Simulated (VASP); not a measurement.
Calculation: LDA (Ceperley-Alder, Perdew-Zunger), VASP's LDA PAW potentials (set 64) (plane waves; VASP).

A VASP calculation is set up with these files.

File KPOINTS:
```
Automatic mesh
0
Gamma
5 7 7
0 0 0
```

POSCAR:
```
BAs
1
    4.6430343161     0.0000000000     0.0000000000
    0.0000000000     3.3555002075     0.0000000000
    0.0000000000     0.0000000000     3.3823442092
B As
2 2
Direct
  0.0000000000   0.0000000000   0.0000000000
  0.5000000000   0.5000000000   0.5000000000
  0.2500000000   0.0000000000   0.5000000000
  0.7500000000   0.5000000000   0.0000000000
```

### INCAR
```
ALGO = Normal
EDIFF = 1E-6
EDIFFG = -0.01
ENCUT = 620
IBRION = 2
ISIF = 3
ISMEAR = 0
LASPH = .TRUE.
LATTICE_CONSTRAINTS = .FALSE. .FALSE. .TRUE.
LCHARG = .FALSE.
LMAXMIX = 4
LREAL = .FALSE.
LWAVE = .FALSE.
NELM = 100
NSW = 30
PREC = Accurate
SIGMA = 0.05
SYSTEM = BAs
```

POTCAR, in this order: B As (LDA.64 set). Program: vasp_std.

Output

File OUTCAR:
```
 ion  position               nearest neighbor table
   1  0.000  0.000  0.000-   4 2.04   4 2.04   3 2.05   3 2.05
   2  0.500  0.500  0.500-   3 2.04   3 2.04   4 2.05   4 2.05
   3  0.250  0.000  0.500-   2 2.04   2 2.04   1 2.05   1 2.05
   4  0.750  0.500  0.000-   1 2.04   1 2.04   2 2.05   2 2.05
  LATTYP: Found a simple orthorhombic cell.
 ALAT       =     3.3555002075
 B/A-ratio  =     1.0080000000
 C/A-ratio  =     1.3837085469
 Subroutine PRICEL returns following result:
  LATTYP: Found a body centered orthorhombic cell.
 ALAT       =     3.3555002075
 B/A-ratio  =     1.0080000000
 C/A-ratio  =     1.3837085469
 Subroutine GETGRP returns: Found  4 space group operations
The static configuration has the point symmetry C_2v.
The dynamic configuration has the point symmetry C_2v.
 Subroutine INISYM returns: Found  4 space group operations
 Subroutine IBZKPT returns following result:
 Found     48 irreducible k-points:

 Following reciprocal coordinates:
            Coordinates               Weight
  0.000000  0.000000  0.000000      1.000000
  0.200000  0.000000  0.000000      2.000000
  0.400000  0.000000  0.000000      2.000000
  0.000000  0.142857  0.000000      2.000000
  0.200000  0.142857  0.000000      4.000000
  0.400000  0.142857  0.000000      4.000000
  0.000000  0.285714  0.000000      2.000000
  0.200000  0.285714  0.000000      4.000000
  0.400000  0.285714  0.000000      4.000000
  0.000000  0.428571  0.000000      2.000000
  0.200000  0.428571  0.000000      4.000000
  0.400000  0.428571  0.000000      4.000000
  0.000000  0.000000  0.142857      2.000000
  0.200000  0.000000  0.142857      4.000000
  0.400000  0.000000  0.142857      4.000000
  0.000000  0.142857  0.142857      4.000000
  0.200000  0.142857  0.142857      8.000000
...
```

OSZICAR:
```
       N       E                     dE             d eps       ncg     rms          rms(c)
DAV:   1     0.548918700123E+02    0.54892E+02   -0.79032E+03  1152   0.136E+03
DAV:   2    -0.237450712333E+02   -0.78637E+02   -0.72218E+02  1664   0.194E+02
DAV:   3    -0.273815683033E+02   -0.36365E+01   -0.36020E+01  1524   0.437E+01
DAV:   4    -0.274228660495E+02   -0.41298E-01   -0.41223E-01  1452   0.461E+00
DAV:   5    -0.274235749071E+02   -0.70886E-03   -0.70809E-03  1464   0.509E-01    0.746E+00
DAV:   6    -0.260335772563E+02    0.13900E+01   -0.27297E+00  1376   0.101E+01    0.359E+00
DAV:   7    -0.258587488634E+02    0.17483E+00   -0.43231E-01  1608   0.411E+00    0.123E+00
DAV:   8    -0.258311482126E+02    0.27601E-01   -0.42019E-02  1404   0.142E+00    0.189E-01
DAV:   9    -0.258309880911E+02    0.16012E-03   -0.18436E-03  1452   0.332E-01    0.719E-02
DAV:  10    -0.258310008634E+02   -0.12772E-04   -0.37540E-04  1404   0.111E-01    0.304E-02
DAV:  11    -0.258309934684E+02    0.73950E-05   -0.41838E-05  1476   0.483E-02    0.159E-02
DAV:  12    -0.258309932239E+02    0.24443E-06   -0.26373E-06  1248   0.111E-02
   1 F= -.25830993E+02 E0= -.25830993E+02  d E =-.258310E+02
       N       E                     dE             d eps       ncg     rms          rms(c)
DAV:   1    -0.258323338924E+02   -0.13404E-02   -0.10573E-01  1392   0.249E+00    0.183E-01
DAV:   2    -0.258316919837E+02    0.64191E-03   -0.48619E-03  1376   0.543E-01    0.112E-01
DAV:   3    -0.258312185395E+02    0.47344E-03   -0.98187E-04  1412   0.225E-01    0.204E-02
DAV:   4    -0.258312172036E+02    0.13358E-05   -0.10414E-04  1356   0.742E-02    0.179E-02
DAV:   5    -0.258312152959E+02    0.19077E-05   -0.53394E-06  1444   0.151E-02    0.605E-03
DAV:   6    -0.258312151754E+02    0.12058E-06   -0.42749E-07   768   0.524E-03
   2 F= -.25831215E+02 E0= -.25831215E+02  d E =-.221951E-03
       N       E                     dE             d eps       ncg     rms          rms(c)
DAV:   1    -0.258321022514E+02   -0.88696E-03   -0.22436E-02  1388   0.114E+00    0.840E-02
DAV:   2    -0.258319665860E+02    0.13567E-03   -0.10421E-03  1364   0.251E-01    0.519E-02
DAV:   3    -0.258318656939E+02    0.10089E-03   -0.20375E-04  1420   0.102E-01    0.955E-03
DAV:   4    -0.258318651749E+02    0.51900E-06   -0.22186E-05  1356   0.341E-02    0.809E-03
DAV:   5    -0.258318647562E+02    0.41872E-06   -0.97892E-07   836   0.694E-03
   3 F= -.25831865E+02 E0= -.25831865E+02  d E =-.871532E-03
       N       E                     dE             d eps       ncg     rms          rms(c)
DAV:   1    -0.258319102763E+02   -0.45101E-04   -0.14501E-03  1260   0.309E-01    0.165E-02
DAV:   2    -0.258319022060E+02    0.80703E-05   -0.34836E-05  1464   0.426E-02    0.109E-02
DAV:   3    -0.258318982658E+02    0.39402E-05   -0.88831E-06  1372   0.199E-02    0.274E-03
DAV:   4    -0.258318982119E+02    0.53935E-07   -0.66219E-07   716   0.642E-03
   4 F= -.25831898E+02 E0= -.25831898E+02  d E =-.334556E-04
```

File OUTCAR:
```
------------------------ aborting loop because EDIFF is reached ----------------------------------------
  FORCE on cell =-STRESS in cart. coord.  units (eV):
  Direction    XX          YY          ZZ          XY          YZ          ZX
  --------------------------------------------------------------------------------------
  Total        1.8223861      0.4641483      0.0049519      0.0000000      0.0000000      0.0000000
  in kB       55.6008348     14.1611218      0.1510819      0.0000000      0.0000000      0.0000000
  external PRESSURE =      23.3043461 kB  Pullay stress =       0.0000000 kB
  volume of cell :       52.51
      direct lattice vectors                 reciprocal lattice vectors
     4.643034316  0.000000000  0.000000000     0.215376397  0.000000000  0.000000000
     0.000000000  3.355500207  0.000000000     0.000000000  0.298018161  0.000000000
     0.000000000  0.000000000  3.370625462     0.000000000  0.000000000  0.296680842
  FREE ENERGIE OF THE ION-ELECTRON SYSTEM (eV)
  ---------------------------------------------------
  free  energy   TOTEN  =       -25.8318982119 eV

  energy  without entropy=      -25.8318982119  energy(sigma->0) =      -25.83189821

 reached required accuracy - stopping structural energy minimisation
```
(Selected blocks of OUTCAR.)

CONTCAR:
```
BAs
   1.00000000000000
     4.6430343160999996    0.0000000000000000    0.0000000000000000
     0.0000000000000000    3.3555002075000000    0.0000000000000000
     0.0000000000000000    0.0000000000000000    3.3706254623902532
  B               As
     2     2
Direct
     0.0002258476859323    1.0000000000000000    0.0000000000000000
     0.5002258476859324    0.5000000000000000    0.5000000000000000
     0.2497741523140677    1.0000000000000000    0.5000000000000000
     0.7497741523140676    0.5000000000000000    1.0000000000000000
```

The compound is BAs in the zinc blende structure. This cell is a film held at an in-plane strain of -2 % and +0 %. Symmetry was kept, so distortions that lower it aren't found.
